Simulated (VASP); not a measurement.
Given:

```
CELL_PARAMETERS angstrom
     11.56740     0.00000     0.00000
      0.00000    11.56740     0.00000
      0.00000     0.00000    11.56740
ATOMIC_POSITIONS crystal
  Ge 0.50000 0.00000 0.00000
  Ge 0.62500 0.12500 0.12500
  Ge 0.75000 0.25000 0.00000
  Ge 0.87500 0.37500 0.12500
  Ge 0.75000 0.00000 0.25000
  Ge 0.87500 0.12500 0.37500
  Ge 0.00000 0.00000 0.00000
  Ge 0.12500 0.12500 0.12500
  Ge 0.25000 0.25000 0.00000
  Ge 0.37500 0.37500 0.12500
  Ge 0.50000 0.50000 0.00000
  Ge 0.62500 0.62500 0.12500
  Ge 0.75000 0.75000 0.00000
  Ge 0.87500 0.87500 0.12500
  Ge 0.25000 0.00000 0.25000
  Ge 0.37500 0.12500 0.37500
  Ge 0.50123 0.24952 0.25419
  Ge 0.74850 0.49731 0.25163
  Ge 0.87500 0.62500 0.37500
  Ge 0.50000 0.00000 0.50000
  Ge 0.62500 0.12500 0.62500
  Ge 0.74964 0.25018 0.50163
  Ge 0.87500 0.37500 0.62500
  Ge 0.75000 0.00000 0.75000
  Ge 0.87500 0.12500 0.87500
  Ge 0.00000 0.50000 0.00000
  Ge 0.12500 0.62500 0.12500
  Ge 0.25000 0.75000 0.00000
  Ge 0.37500 0.87500 0.12500
  Ge 0.00000 0.25000 0.25000
  Ge 0.12500 0.37500 0.37500
  Ge 0.25000 0.50000 0.25000
  Ge 0.37500 0.62500 0.37500
  Ge 0.50000 0.75000 0.25000
  Ge 0.62500 0.87500 0.37500
  Ge 0.00000 0.00000 0.50000
  Ge 0.12500 0.12500 0.62500
  Ge 0.25000 0.25000 0.50000
  Ge 0.37500 0.37500 0.62500
  Ge 0.62500 0.62500 0.62500
  Ge 0.75000 0.75000 0.50000
  Ge 0.87500 0.87500 0.62500
  Ge 0.25000 0.00000 0.75000
  Ge 0.37500 0.12500 0.87500
  Ge 0.50000 0.25000 0.75000
  Ge 0.62500 0.37500 0.87500
  Ge 0.75000 0.50000 0.75000
  Ge 0.87500 0.62500 0.87500
  Ge 0.00000 0.75000 0.25000
  Ge 0.12500 0.87500 0.37500
  Ge 0.00000 0.50000 0.50000
  Ge 0.12500 0.62500 0.62500
  Ge 0.25000 0.75000 0.50000
  Ge 0.37500 0.87500 0.62500
  Ge 0.00000 0.25000 0.75000
  Ge 0.12500 0.37500 0.87500
  Ge 0.25000 0.50000 0.75000
  Ge 0.37500 0.62500 0.87500
  Ge 0.50000 0.75000 0.75000
  Ge 0.62500 0.87500 0.87500
  Ge 0.00000 0.75000 0.75000
  Ge 0.12500 0.87500 0.87500
  P  0.49668 0.49744 0.49881
```
Cell charge -1.

Method: PBE GGA, VASP's PBE PAW potentials (set 64) (plane waves; VASP). Run with PREC = Normal, LREAL = Auto, ISYM = 0, NELECT = 254.0, EDIFF = 1E-5, 400 eV cut-off, 1×1×1 Γ-centred mesh, Gaussian smearing of 0.050 eV, potentials Ge P. Starting moments (MAGMOM): 63*0.0317. The cell's moment is fixed (NUPDOWN = 2): this is the triplet, set by hand, which need not be the defect's ground state; a singlet may lie lower and relax differently.

The cell is charged, with a uniform compensating background. The supercell is sampled at Γ alone, which is coarse: total energies, pressure and levels can be off, energies of defects by several tenths of an eV.

The ions are relaxed. Which structure does the run end with?

```
CELL_PARAMETERS angstrom
     11.56740     0.00000     0.00000
      0.00000    11.56740     0.00000
      0.00000     0.00000    11.56740
ATOMIC_POSITIONS crystal
  Ge 0.49702 0.00127 0.00138
  Ge 0.62670 0.12507 0.12513
  Ge 0.75084 0.24884 0.99910
  Ge 0.87474 0.37300 0.12505
  Ge 0.75083 0.99906 0.24902
  Ge 0.87486 0.12490 0.37318
  Ge 0.00096 0.99892 0.99927
  Ge 0.12668 0.12386 0.12409
  Ge 0.25154 0.24914 0.00095
  Ge 0.37996 0.37392 0.12811
  Ge 0.50080 0.49909 0.00046
  Ge 0.62605 0.61993 0.12813
  Ge 0.75073 0.74837 0.00096
  Ge 0.87594 0.87327 0.12405
  Ge 0.25154 0.00074 0.24941
  Ge 0.38002 0.12788 0.37405
  Ge 0.51227 0.25639 0.25641
  Ge 0.74366 0.48760 0.25648
  Ge 0.87207 0.61990 0.37408
  Ge 0.50080 0.00027 0.49937
  Ge 0.62611 0.12782 0.62016
  Ge 0.74387 0.25607 0.48798
  Ge 0.87214 0.37384 0.62017
  Ge 0.75075 0.00064 0.74869
  Ge 0.87607 0.12374 0.87354
  Ge 0.99855 0.50274 0.00142
  Ge 0.12758 0.62287 0.12723
  Ge 0.24870 0.75117 0.00233
  Ge 0.37694 0.87225 0.12721
  Ge 0.00074 0.24889 0.24900
  Ge 0.12571 0.37314 0.37331
  Ge 0.25319 0.49844 0.25380
  Ge 0.37708 0.62283 0.38282
  Ge 0.50137 0.74666 0.25379
  Ge 0.62661 0.87417 0.37339
  Ge 0.99866 0.00119 0.50291
  Ge 0.12766 0.12705 0.62303
  Ge 0.25323 0.25354 0.49850
  Ge 0.37707 0.38267 0.62285
  Ge 0.61715 0.62279 0.62291
  Ge 0.74620 0.74655 0.49851
  Ge 0.87275 0.87220 0.62303
  Ge 0.24863 0.00218 0.75140
  Ge 0.37698 0.12713 0.87232
  Ge 0.50144 0.25368 0.74664
  Ge 0.62658 0.37329 0.87418
  Ge 0.74624 0.49842 0.74666
  Ge 0.87270 0.62290 0.87239
  Ge 0.99908 0.74841 0.24926
  Ge 0.12407 0.87572 0.37512
  Ge 0.99975 0.49905 0.49932
  Ge 0.12271 0.62553 0.62576
  Ge 0.24774 0.75216 0.50368
  Ge 0.37431 0.87730 0.62573
  Ge 0.99919 0.24901 0.74869
  Ge 0.12410 0.37490 0.87603
  Ge 0.24773 0.50339 0.75233
  Ge 0.37437 0.62549 0.87740
  Ge 0.49634 0.75212 0.75229
  Ge 0.62480 0.87569 0.87601
  Ge 0.99767 0.75119 0.75133
  Ge 0.12583 0.87404 0.87422
  P  0.49469 0.50517 0.50525
```
Cell charge -1. The cell ends with 2.00 μB, on the first 30 sites 0.02 0.01 0.01 0.01 0.01 0.01 0.03 0.02 0.02 0.03 0.03 0.03 0.02 0.02 0.02 0.03 0.02 0.02 0.03 0.03 0.03 0.02 0.03 0.02 0.02 0.02 0.02 0.01 0.02 0.01 μB.

How much energy does the relaxation gain?

The energy (σ→0) changes by -4.5 meV/atom, in 17 ionic steps.

The cell is a supercell with a defect, built from Ge (diamond): P_Ge-vac_Ge, charge -1.
